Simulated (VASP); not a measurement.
Computed with PBE GGA, VASP's PBE PAW potentials (set 64) (plane waves; VASP).

VASP input:

File KPOINTS:
```
Automatic mesh
0
Gamma
14 14 14
0 0 0
```

INCAR:
```
ISIF  =  2   # forces and stress, cell fixed
GGA  =  PE
LASPH  =  .TRUE.
PREC  =  Accurate
ENCUT  =  400   # plane-wave cut-off (eV)
EDIFF  =  1E-6   # SCF stop (eV)
ALGO  =  Normal   # blocked Davidson
NELM  =  100   # most electronic steps
SYSTEM  =  Pt
SIGMA  =  0.05   # width (eV)
ISMEAR  =  0
LCHARG  =  .FALSE.
NELECT  =  10.5
LWAVE  =  .FALSE.
LMAXMIX  =  6
LREAL  =  .FALSE.   # projection in real space or not
```

POSCAR:
```
Pt
1
    0.0000000000     1.9992000000     1.9992000000
    1.9992000000     0.0000000000     1.9992000000
    1.9992000000     1.9992000000     0.0000000000
Pt
1
Direct
  0.0000000000   0.0000000000   0.0000000000
```

POTCAR, in this order: Pt (PBE.64 set). Program: vasp_std.

NELECT puts half an electron too many in the cell (charge -0.5), with a uniform compensating background. The total energy and pressure then depend on the arbitrary zero of the average potential, so they aren't properties of neutral Pt and can't be compared with its values. Unless said otherwise, spin-orbit coupling is left out, though it shifts the bands of the heavy elements here.

### Question
Predict the energy per atom (σ→0), pressure, band gap (on the k-mesh).

### Answer

```json
{
 "energy per atom (σ→0)": "-0.834 eV/atom",
 "band gap (on the k-mesh)": "none (metal, semimetal or under 0.01 eV)",
 "pressure": "86.80 GPa"
}
```

### OSZICAR
```
...
DAV:   6    -0.880548554902E+00   -0.65209E-01   -0.20271E-02  1938   0.185E+00    0.747E+00
DAV:   7    -0.847662711152E+00    0.32886E-01   -0.31281E-01  1879   0.489E+00    0.883E-01
DAV:   8    -0.852008086549E+00   -0.43454E-02   -0.26272E-03  2288   0.496E-01    0.102E+00
DAV:   9    -0.834558480773E+00    0.17450E-01   -0.84102E-02  1917   0.265E+00    0.150E-01
DAV:  10    -0.834562559407E+00   -0.40786E-05   -0.29739E-04  2035   0.199E-01    0.559E-02
DAV:  11    -0.834570163032E+00   -0.76036E-05   -0.99359E-06  2008   0.280E-02    0.983E-03
DAV:  12    -0.834569403324E+00    0.75971E-06   -0.20053E-06  1100   0.138E-02
   1 F= -.83456940E+00 E0= -.83416186E+00  d E =-.815083E-03
```

The compound is Pt in the fcc structure. The cell was not relaxed at this level. The run is one of a series of settings (ISMEAR = 0, NELECT = 10.5, SIGMA = 0.05 against the base run), some of them coarse on purpose.
